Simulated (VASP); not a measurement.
Calculation: LDA (Ceperley-Alder, Perdew-Zunger), VASP's LDA PAW potentials (set 64) (plane waves; VASP).

Input for VASP

### INCAR
```
ALGO = Normal
EDIFF = 1E-7
ENCUT = 520
ISIF = 2
ISMEAR = 1
LASPH = T
LCHARG = F
LMAXMIX = 6
LREAL = F
LWAVE = F
NELM = 100
PREC = Accurate
SIGMA = 0.1
SYSTEM = HgSe
```

KPOINTS:
```
Automatic mesh
0
Gamma
10 10 10
0 0 0
```

### POSCAR
```
HgSe
1
    0.0000000000     3.0400000000     3.0400000000
    3.0400000000     0.0000000000     3.0400000000
    3.0400000000     3.0400000000     0.0000000000
Hg Se
1 1
Direct
  0.0000000000   0.0000000000   0.0000000000
  0.2500000000   0.2500000000   0.2500000000
```

POTCAR, in this order: Hg Se (LDA.64 set). Program: vasp_std.

The run wrote:

File OSZICAR:
```
       N       E                     dE             d eps       ncg     rms          rms(c)
DAV:   1     0.115342844515E+03    0.11534E+03   -0.86623E+03  1230   0.124E+03
DAV:   2    -0.768666540095E+00   -0.11611E+03   -0.11010E+03  1357   0.284E+02
DAV:   3    -0.577438339499E+01   -0.50057E+01   -0.49796E+01  1477   0.603E+01
DAV:   4    -0.580354831854E+01   -0.29165E-01   -0.29160E-01  1302   0.469E+00
DAV:   5    -0.580371779464E+01   -0.16948E-03   -0.16947E-03  1447   0.331E-01    0.843E+00
DAV:   6    -0.551391303310E+01    0.28980E+00   -0.60048E-01  1665   0.123E+01    0.638E+00
DAV:   7    -0.549771810544E+01    0.16195E-01   -0.12755E-01  1282   0.305E+00    0.267E+00
DAV:   8    -0.549432636606E+01    0.33917E-02   -0.18001E-02  1292   0.198E+00    0.215E-01
DAV:   9    -0.549400107555E+01    0.32529E-03   -0.18493E-03  1402   0.704E-01    0.627E-02
DAV:  10    -0.549398654308E+01    0.14532E-04   -0.12174E-04  1297   0.121E-01    0.305E-02
DAV:  11    -0.549398910850E+01   -0.25654E-05   -0.54651E-05  1382   0.104E-01    0.243E-02
DAV:  12    -0.549398538710E+01    0.37214E-05   -0.12483E-05  1362   0.555E-02    0.553E-03
DAV:  13    -0.549398543820E+01   -0.51100E-07   -0.68683E-07  1272   0.611E-03
   1 F= -.54939854E+01 E0= -.54940566E+01  d E =0.213622E-03
```

File OUTCAR:
```
------------------------ aborting loop because EDIFF is reached ----------------------------------------
  FORCE on cell =-STRESS in cart. coord.  units (eV):
  Direction    XX          YY          ZZ          XY          YZ          ZX
  --------------------------------------------------------------------------------------
  Total        0.0018287      0.0018287      0.0018287     -0.0000000      0.0000000     -0.0000000
  in kB        0.0521431      0.0521431      0.0521431     -0.0000000      0.0000000     -0.0000000
  external PRESSURE =       0.0521431 kB  Pullay stress =       0.0000000 kB
  volume of cell :       56.19
      direct lattice vectors                 reciprocal lattice vectors
     0.000000000  3.040000000  3.040000000    -0.164473684  0.164473684  0.164473684
     3.040000000  0.000000000  3.040000000     0.164473684 -0.164473684  0.164473684
     3.040000000  3.040000000  0.000000000     0.164473684  0.164473684 -0.164473684
  FREE ENERGIE OF THE ION-ELECTRON SYSTEM (eV)
  ---------------------------------------------------
  free  energy   TOTEN  =        -5.4939854382 eV

  energy  without entropy=       -5.4941990603  energy(sigma->0) =       -5.49405665
```
(Selected blocks of OUTCAR.)

The compound is HgSe in the zinc blende structure. The cell was not relaxed at this level.
